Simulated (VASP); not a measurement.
These are PBE GGA, VASP's PBE PAW potentials (set 64) (plane waves; VASP 6.6.1) values and carry that method's errors.

The input files of a VASP run:

### INCAR
```
EDIFF=1E-6   ! SCF stop (eV)
LREAL=F   ! projection in real space or not
ALGO=Normal   ! blocked Davidson
GGA=PE   ! PBE
ISIF=2   ! forces and stress, cell fixed
NELM=100
LASPH=T   ! aspherical one-centre terms
LWAVE=F
IMIX=1
PREC=Accurate
ISMEAR=0
SYSTEM=MgO
ENCUT=520   ! plane-wave cut-off (eV)
LCHARG=F
SIGMA=0.05   ! width (eV)
AMIX=0.05
BMIX=1.0
```

### POSCAR
```
MgO
2.1050
  0.0000000000   1.0000000000   1.0000000000
  1.0000000000   0.0000000000   1.0000000000
  1.0000000000   1.0000000000   0.0000000000
Mg O
1 1
Direct
  0.0000000000   0.0000000000   0.0000000000
  0.5000000000   0.5000000000   0.5000000000
```

**KPOINTS**
```
K-points
0
G
 10 10 10
0 0 0
```

POTCAR, in this order: Mg O (PBE.64 set). Program: vasp_std.

Q: Predict the energy per atom (σ→0), pressure, band gap (on the k-mesh).

A: 
The energy per atom (σ→0) is -5.952 eV/atom, the band gap (on the k-mesh) is 4.73 eV and the pressure is 4.22 GPa.

File OSZICAR:
```
...
DAV:  48    -0.119046723232E+02    0.19701E-04   -0.80024E-06   792   0.341E-02    0.382E-01
DAV:  49    -0.119046576600E+02    0.14663E-04   -0.70915E-06   768   0.326E-02    0.364E-01
DAV:  50    -0.119046471964E+02    0.10464E-04   -0.63135E-06   792   0.312E-02    0.347E-01
DAV:  51    -0.119046402232E+02    0.69732E-05   -0.56374E-06   776   0.299E-02    0.330E-01
DAV:  52    -0.119046361396E+02    0.40837E-05   -0.50559E-06   784   0.286E-02    0.315E-01
DAV:  53    -0.119046344370E+02    0.17026E-05   -0.45431E-06   776   0.274E-02    0.300E-01
DAV:  54    -0.119046346837E+02   -0.24678E-06   -0.40948E-06   792   0.263E-02
   1 F= -.11904635E+02 E0= -.11904635E+02  d E =-.102794E-11
```

The compound is MgO in the rock salt structure. The cell was not relaxed at this level. The run is one of a series of settings (AMIX = 0.05, BMIX = 1.0, IMIX = 1 against the base run), some of them coarse on purpose.
